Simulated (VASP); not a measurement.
Computed with r2SCAN meta-GGA, VASP's PBE PAW potentials (set 64) (plane waves; VASP 6.6.1).

A VASP calculation is set up with these files.

### KPOINTS
```
kpoints
0
Gamma
14 14 14
0 0 0
```

### INCAR
```
SYSTEM = TaC
PREC = Accurate
ENCUT = 520
EDIFF = 1E-7
NELM = 100
ALGO = Normal
LREAL = .FALSE.
LASPH = .TRUE.
ISMEAR = 1
SIGMA = 0.1
METAGGA = R2SCAN
LMIXTAU = .TRUE.
LMAXMIX = 6
LWAVE = .FALSE.
LCHARG = .FALSE.
ISIF = 2
```

**POSCAR**
```
TaC
1
    0.0000000000     2.2112106615     2.2112106615
    2.2112106615     0.0000000000     2.2112106615
    2.2112106615     2.2112106615     0.0000000000
Ta C
1 1
Direct
  0.0000000000   0.0000000000   0.0000000000
  0.5000000000   0.5000000000   0.5000000000
```

POTCAR, in this order: Ta_pv C (PBE.64 set). Program: vasp_std.

The run wrote:

**OSZICAR**
```
       N       E                     dE             d eps       ncg     rms          rms(c)
DAV:   1     0.416448623207E+02    0.41645E+02   -0.85552E+03  2288   0.138E+03
DAV:   2    -0.632247879064E+02   -0.10487E+03   -0.10095E+03  2675   0.332E+02
DAV:   3    -0.664273475811E+02   -0.32026E+01   -0.31532E+01  2854   0.519E+01
DAV:   4    -0.664790360793E+02   -0.51688E-01   -0.51082E-01  2704   0.595E+00
DAV:   5    -0.664800208368E+02   -0.98476E-03   -0.97958E-03  2988   0.614E-01    0.270E+01
DAV:   6    -0.592173490687E+02    0.72627E+01   -0.12401E+01  2511   0.355E+01    0.992E+00
DAV:   7    -0.597109732491E+02   -0.49362E+00   -0.38747E-01  2446   0.677E+00    0.572E+00
DAV:   8    -0.594973961400E+02    0.21358E+00   -0.33556E-01  2468   0.621E+00    0.118E+00
DAV:   9    -0.598278287295E+02   -0.33043E+00   -0.14935E-01  2372   0.420E+00    0.425E-01
DAV:  10    -0.598203136705E+02    0.75151E-02   -0.41456E-02  2643   0.178E+00    0.380E-01
DAV:  11    -0.598272622782E+02   -0.69486E-02   -0.63262E-03  2645   0.815E-01    0.176E-01
DAV:  12    -0.598294844043E+02   -0.22221E-02   -0.16204E-03  2415   0.459E-01    0.599E-02
DAV:  13    -0.598295885183E+02   -0.10411E-03   -0.32168E-04  2700   0.188E-01    0.380E-02
DAV:  14    -0.598295939982E+02   -0.54800E-05   -0.49752E-05  2444   0.825E-02    0.307E-02
DAV:  15    -0.598296137248E+02   -0.19727E-04   -0.21615E-05  2535   0.368E-02    0.275E-03
DAV:  16    -0.598296064678E+02    0.72570E-05   -0.22198E-06  2551   0.176E-02    0.200E-03
DAV:  17    -0.598296077772E+02   -0.13094E-05   -0.21688E-07  2075   0.490E-03    0.103E-03
DAV:  18    -0.598296070966E+02    0.68060E-06   -0.27452E-08  1186   0.213E-03    0.321E-04
DAV:  19    -0.598296072658E+02   -0.16925E-06   -0.37497E-09  1168   0.849E-04    0.304E-04
DAV:  20    -0.598296069683E+02    0.29755E-06   -0.19897E-09  1162   0.652E-04    0.252E-04
DAV:  21    -0.598296070087E+02   -0.40440E-07   -0.19822E-09  1162   0.543E-04
   1 F= -.59829607E+02 E0= -.59829371E+02  d E =-.707497E-03
```

**OUTCAR**
```
------------------------ aborting loop because EDIFF is reached ----------------------------------------
  FORCE on cell =-STRESS in cart. coord.  units (eV):
  Direction    XX          YY          ZZ          XY          YZ          ZX
  --------------------------------------------------------------------------------------
  Total        1.4928733      1.4928733      1.4928733     -0.0000000     -0.0000000      0.0000000
  in kB      110.6147822    110.6147822    110.6147822     -0.0000000     -0.0000000      0.0000000
  external PRESSURE =     110.6147822 kB  Pullay stress =       0.0000000 kB
  volume of cell :       21.62
      direct lattice vectors                 reciprocal lattice vectors
     0.000000000  2.211210662  2.211210662    -0.226120473  0.226120473  0.226120473
     2.211210662  0.000000000  2.211210662     0.226120473 -0.226120473  0.226120473
     2.211210662  2.211210662  0.000000000     0.226120473  0.226120473 -0.226120473
 POSITION                                       TOTAL-FORCE (eV/Angst)
 -----------------------------------------------------------------------------------
      0.00000      0.00000      0.00000         0.000000      0.000000      0.000000
      2.21121      2.21121      2.21121         0.000000      0.000000      0.000000
 -----------------------------------------------------------------------------------
    total drift:                                0.000000     -0.000000     -0.000000
  FREE ENERGIE OF THE ION-ELECTRON SYSTEM (eV)
  ---------------------------------------------------
  free  energy   TOTEN  =       -59.8296070087 eV

  energy  without entropy=      -59.8288995117  energy(sigma->0) =      -59.82937118
```
(Selected blocks of OUTCAR.)

**OUTCAR**
```
 val. band max:        8.7942480556   @ k =  -0.2143   0.1429   0.0000

 cond. band min:       8.8265293749   @ k =  -0.4286   0.3571   0.1429


 Fermi energy:         8.7950440313

 k-point     1 :       0.0000    0.0000    0.0000
  band No.  band energies     occupation
      1     -27.6707      2.00000
      2     -27.6707      2.00000
      3     -27.6707      2.00000
      4      -7.2298      2.00000
      5       7.2919      2.00000
      6       7.2920      2.00000
      7       7.2920      2.00000
      8       8.0483      2.00000
      9       8.0483      2.00000
     10       8.0483      2.00000
     11       9.3155     -0.00000

 k-point     2 :       0.0714    0.0000    0.0000
  band No.  band energies     occupation
      1     -27.7137      2.00000
      2     -27.6748      2.00000
      3     -27.6748      2.00000
      4      -7.0763      2.00000
      5       6.4465      2.00000
      6       6.8144      2.00000
      7       6.8144      2.00000
      8       7.7509      2.00000
      9       7.7509      2.00000
     10       8.5800      2.00954
     11      10.3979     -0.00000

 k-point     3 :       0.1429    0.0000    0.0000
  band No.  band energies     occupation
      1     -27.8323      2.00000
      2     -27.6862      2.00000
      3     -27.6862      2.00000
      4      -6.6317      2.00000
      5       5.1297      2.00000
      6       5.6752      2.00000
      7       5.6752      2.00000
      8       8.1000      2.00000
      9       8.1000      2.00000
     10       9.1094     -0.00008
     11      12.0902      0.00000

 k-point     4 :       0.2143    0.0000    0.0000
  band No.  band energies     occupation
      1     -27.9993      2.00000
      2     -27.7027      2.00000
      3     -27.7027      2.00000
      4      -5.9413      2.00000
      5       3.7352      2.00000
      6       4.6377      2.00000
      7       4.6377      2.00000
      8       8.7549      1.62308
      9       8.7549      1.62308
...
```

Unless said otherwise, spin-orbit coupling is left out, though it shifts the bands of the heavy elements here.

The compound is TaC in the rock salt structure. This cell is one point of a volume scan, at 0.97 of the reference volume. The electron count is odd and the run is not spin-polarised, which forces a metal.
